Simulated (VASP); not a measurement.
Input of a VASP 6.6.1 run:

Contents of INCAR:

```
SYSTEM = SN2O2
ALGO     = Fast           ! electronic algorithm
EDIFF    = 1E-7           ! SCF threshold, eV
ENCUT    = 520            ! plane-wave cutoff, eV
GGA      = PS             ! functional
ISIF     = 2              ! what is computed and relaxed
ISMEAR   = -1             ! smearing method
LASPH    = .True.         ! aspherical terms in the spheres
LCHARG   = .True.         ! write CHGCAR
LELF     = .True.         ! ELF
LREAL    = Auto         
LVHAR    = .True.       
LWAVE    = .False.        ! write WAVECAR
NBANDS   = 88             ! bands
NELM     = 100            ! most SCF steps
PREC     = Accurate       ! precision mode
SIGMA    = 0.02           ! smearing width, eV
```

File KPOINTS:

```
k-points
0
Gamma
  1 1 1
  0 0 0
```

The input POSCAR:

```
SN2O2
1.0
    8.7065880000      0.0000000000      0.0000000000
    0.0000000000      8.7065880000      0.0000000000
    0.0000000000      0.0000000000      8.7065880000
S O N
5 10 10
Direct
    0.6535510811      0.0868537710      0.6525633233
    0.4719185058      0.2669932240      0.0218225555
    0.9507283450      0.1655298264      0.1356444109
    0.6712847788      0.5424857591      0.6001317623
    0.3507573805      0.8001986542      0.4087709215
    0.6888117366      0.2138151019      0.5462530213
    0.7475373820     -0.0502148488      0.6342898045
    0.3214921850      0.2724373773     -0.0379712466
    0.4829446392      0.2587810518      0.1890063019
    0.9066467829      0.1845039641     -0.0262559800
    0.9151920362      0.0179863800      0.2001587763
    0.5954571412      0.4658196759      0.7348802998
    0.5928154634      0.5281632713      0.4530936803
    0.4702760714      0.9059691351      0.4245865315
    0.2787199762      0.7616646153      0.2577473518
    0.1073325165      1.0292436027      0.7491223887
    0.0900926976      0.9581250428      0.6446038333
    0.0484920155      0.5378570802      0.4546442303
   -0.0418533644      0.4910878980      0.3803671427
    0.0198010977      0.5138063269      0.8509877807
   -0.0896217898      0.5711422201      0.8759918351
    0.4154440293      0.7369706709      0.8797131551
    0.3996169338      0.8423506430      0.8147738241
    0.2651670207      0.2369355251      0.5047901658
    0.2537733496      0.1780720530      0.3915770449
```

Potentials or basis: VASP PAW PBE potentials, release 64 (S, O, N).

Command:

```console
$ cat potpaw_PBE.64/S/POTCAR potpaw_PBE.64/O/POTCAR potpaw_PBE.64/N/POTCAR > POTCAR
$ mpirun -np 1 vasp_gam > vasp.out
```

(1) Predict the largest force.

(2) What does it give for the pressure?

Results:

(1) 5.290 eV/Å.

(2) 0.4 GPa.

Caveat: the standard files for N, O and F lose accuracy on very short bonds; the PAW data sets were made with another functional, which shifts forces and pressure a little.

Time and hardware: the PBEsol single point behind this (25 atoms in its input) took 2.1 min on one MPI rank of Intel Xeon Platinum 8488C (Sapphire Rapids). The host was shared with other jobs.
